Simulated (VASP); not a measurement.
Level of theory: PBE GGA, VASP's PBE PAW potentials (set 64) (plane waves; VASP 6.6.1).

A VASP calculation is set up with these files.

POSCAR:
```
BeO
1
    2.7209530000     0.0000000000     0.0000000000
   -1.3604770000     2.3564150000     0.0000000000
    0.0000000000     0.0000000000     4.4193430000
Be O
2 2
Direct
  0.3333330000   0.6666670000   0.0001600000
  0.6666670000   0.3333330000   0.5001600000
  0.3333330000   0.6666670000   0.3773400000
  0.6666670000   0.3333330000   0.8773400000
```

### INCAR
```
ISIF = 2
LASPH = .TRUE.   ! aspherical one-centre terms
SYSTEM = BeO
LWAVE = .FALSE.
ALGO = Normal   ! blocked Davidson
ISMEAR = 0   ! Gaussian
EDIFF = 1E-6
GGA = PE   ! PBE
LCHARG = .FALSE.
LREAL = .FALSE.
PREC = Accurate
ENCUT = 460
NELM = 100   ! most electronic steps
SIGMA = 0.01
```

File KPOINTS:
```
Automatic mesh
0
Gamma
7 7 4
0 0 0
```

POTCAR, in this order: Be O (PBE.64 set). Program: vasp_std.

At this cut-off the stress carries a Pulay error, which pulls relaxed volumes low.

Estimate the energy per atom (σ→0), pressure.

* **energy per atom (σ→0)**: -7.117 eV/atom
* **pressure**: -2.67 GPa

**OSZICAR**
```
...
DAV:   6    -0.284719307985E+02    0.21497E+01   -0.74798E+00   664   0.245E+01    0.289E+00
DAV:   7    -0.284608302701E+02    0.11101E-01   -0.13945E-01   664   0.379E+00    0.185E+00
DAV:   8    -0.284695804426E+02   -0.87502E-02   -0.40075E-02   604   0.285E+00    0.267E-01
DAV:   9    -0.284685316332E+02    0.10488E-02   -0.29222E-03   760   0.541E-01    0.706E-02
DAV:  10    -0.284688661151E+02   -0.33448E-03   -0.83087E-04   636   0.243E-01    0.495E-02
DAV:  11    -0.284688321304E+02    0.33985E-04   -0.17040E-04   740   0.121E-01    0.397E-03
DAV:  12    -0.284688316362E+02    0.49423E-06   -0.42687E-06   672   0.225E-02
   1 F= -.28468832E+02 E0= -.28468832E+02  d E =-.503819E-65
```

The structure comes from a computed database's BeO entry; how it stands against other phases isn't given here. The cell was not relaxed at this level. The run is one of a series of settings (ENCUT = 460 against the base run), some of them coarse on purpose.
